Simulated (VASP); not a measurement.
OSZICAR of a VASP run on MgBr2 (space group P-3m1):

OSZICAR:
```
       N       E                     dE             d eps       ncg     rms          rms(c)
DAV:   1     0.829839616000E+02    0.82984E+02   -0.55723E+03  1152   0.898E+02
DAV:   2    -0.382486593808E+01   -0.86809E+02   -0.81944E+02  1656   0.176E+02
DAV:   3    -0.108831311509E+02   -0.70583E+01   -0.70315E+01  1520   0.565E+01
DAV:   4    -0.109656392839E+02   -0.82508E-01   -0.82484E-01  1416   0.728E+00
DAV:   5    -0.109665643495E+02   -0.92507E-03   -0.92502E-03  1488   0.773E-01    0.441E+00
DAV:   6    -0.107801138663E+02    0.18645E+00   -0.24128E-01  1312   0.278E+00    0.273E+00
DAV:   7    -0.107415876199E+02    0.38526E-01   -0.10487E-01  1376   0.184E+00    0.124E+00
DAV:   8    -0.107401902630E+02    0.13974E-02   -0.23086E-03  1432   0.344E-01    0.533E-01
DAV:   9    -0.107391442521E+02    0.10460E-02   -0.30511E-03  1312   0.350E-01    0.884E-02
DAV:  10    -0.107391258860E+02    0.18366E-04   -0.10088E-04  1376   0.795E-02    0.559E-02
DAV:  11    -0.107391246607E+02    0.12252E-05   -0.23991E-05  1440   0.319E-02    0.174E-02
DAV:  12    -0.107391232996E+02    0.13612E-05   -0.85890E-06  1256   0.207E-02    0.143E-02
DAV:  13    -0.107391231748E+02    0.12480E-06   -0.65131E-07   936   0.590E-03
   1 F= -.10739123E+02 E0= -.10739123E+02  d E =-.764937E-17  mag=    -0.0000     0.0000    -0.0000
       N       E                     dE             ncg
       N       E                     dE             ncg
```

Question: Which electronic solver shows in the log?

Answer: It is blocked Davidson (ALGO = Normal, or the opening steps of other solvers). The INCAR had ALGO = Normal.

Question: How was spin treated?

Answer: With non-collinear spinors: mag has three components.

Question: Can the final energy be trusted as converged?

Answer: The calculation finished and met its thresholds. It stopped with EDIFF = 1E-6, NELM = 100 (LDA (Ceperley-Alder, Perdew-Zunger) with spin-orbit coupling, plane waves, VASP's LDA PAW potentials (set 64)).

The structure comes from a computed database's MgBr2 entry (P-3m1); how it stands against other phases isn't given here. It was relaxed first, which changed the volume by -10 %.
